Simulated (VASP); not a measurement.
Calculation: PBE GGA, VASP's PBE PAW potentials (set 64) (plane waves; VASP).

VASP ran on this input.

### POSCAR
```
HfB2
1
    1.5535068679    -2.6907530704     0.0000000000
    1.5535068679     2.6907530704     0.0000000000
   -0.0000000000    -0.0000000000     3.4375941674
Hf B
1 2
Direct
  0.0000000000   0.0000000000   0.0000000000
  0.3333330000   0.6666670000   0.5000000000
  0.6666670000   0.3333330000   0.5000000000
```

### INCAR
```
NELM = 100   # most electronic steps
LWAVE = .FALSE.
ISIF = 3   # ions, shape and volume
ALGO = Normal
ENCUT = 620
SYSTEM = HfB2
LMAXMIX = 6   # l cut-off of mixed one-centre charges
LREAL = .FALSE.   # projection in real space or not
LCHARG = .FALSE.
PSTRESS = 100
PREC = Accurate
SIGMA = 0.1
EDIFFG = -0.02
EDIFF = 1E-6
NSW = 40
ISMEAR = 1   # Methfessel-Paxton
IBRION = 2
LASPH = .TRUE.   # aspherical one-centre terms
GGA = PE   # PBE
```

File KPOINTS:
```
Automatic mesh
0
Gamma
11 11 9
0 0 0
```

POTCAR, in this order: Hf_pv B (PBE.64 set). Program: vasp_std.

Unless said otherwise, spin-orbit coupling is left out, though it shifts the bands of the heavy elements here.

Predict the energy per atom (σ→0), band gap (on the k-mesh).

| Item | Value |
|---|---|
| energy per atom (σ→0) | -8.791 eV/atom |
| band gap (on the k-mesh) | none (metal, semimetal or under 0.01 eV) |

OSZICAR:
```
...
DAV:   7    -0.264534877240E+02    0.45779E-01   -0.17376E+00  2416   0.932E+00    0.117E+01
DAV:   8    -0.263789256048E+02    0.74562E-01   -0.51152E-01  2300   0.512E+00    0.194E+00
DAV:   9    -0.263743739932E+02    0.45516E-02   -0.33048E-02  2240   0.146E+00    0.253E-01
DAV:  10    -0.263743447477E+02    0.29246E-04   -0.85044E-04  2336   0.258E-01    0.365E-01
DAV:  11    -0.263743454610E+02   -0.71336E-06   -0.10365E-04  2336   0.820E-02    0.193E-01
DAV:  12    -0.263743409050E+02    0.45560E-05   -0.10391E-05  2376   0.289E-02    0.195E-02
DAV:  13    -0.263743410975E+02   -0.19244E-06   -0.44141E-07  1320   0.679E-03
   1 F= -.24580595E+02 E0= -.24580592E+02  d E =-.245806E+02
```

The compound is HfB2 in the AlB2 type structure. It was relaxed first under an external pressure of 10 GPa. With PSTRESS set, F and E0 in the last line of OSZICAR include the PV term (an enthalpy), while the energy per atom in the table leaves it out.
